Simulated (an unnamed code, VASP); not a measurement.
## One calculation of Sr2YC6, two programs

```
Sr Y C
1.0
     0.00000    3.84123    3.84123
     3.84123    0.00000    3.84123
     3.84123    3.84123    0.00000
Sr Y C
2 1 6
Cartesian
  5.7618 5.7618 5.7618
  1.9206 1.9206 1.9206
  0.0000 0.0000 0.0000
  2.6241 3.8412 3.8412
  3.8412 2.6241 3.8412
  5.0583 3.8412 3.8412
  3.8412 3.8412 5.0583
  3.8412 3.8412 2.6241
  3.8412 5.0583 3.8412
```

Change from the starting cell: species swapped into the Cs2ReCl6 type (Fm-3m, No. 225).

Alike in both runs: task relaxation of cell and atoms; functional PBE; k mesh 8 × 8 × 8; occupations gaussian, width 0.1 eV; no spin polarisation.

|  | VASP | unnamed code |
| --- | --- | --- |
| version | VASP 6.6.1 | unnamed code |
| potentials or method | VASP PAW PBE potentials, release 64 (Sr_sv, Y_sv, C) | scalar-relativistic, plane waves, PAW |
| plane-wave cutoff (eV) | 600 | 420 |
| valence electrons in the cell | 55 | 55 |

|  | VASP | unnamed code | unnamed code less VASP |
| --- | --- | --- | --- |
| gap on the k mesh at the Fermi level, each at its own relaxed structure (eV) | none | none | - |
| relaxed volume (Å³/atom) | 12.60 | 12.56 | -0.042 |
| relaxed cell length with the largest relative difference (Å) | 5.433 | 5.427 | -0.0060 |

A gap of «none» marks a metal or a gap that the smearing closes.

Run times:

- unnamed code: 33 s of wall time on 1 thread of an Arm Neoverse V1, started by `dft run input.yaml --threads 1 --pin off --max-ram 2048MiB --backend cpu --events-out ev --progress --plain --runs-dir out`.

Each run was timed once on a shared host, so it is rough. The unnamed code's time covers its whole relaxation, of 4 steps. The unnamed code was a development build.
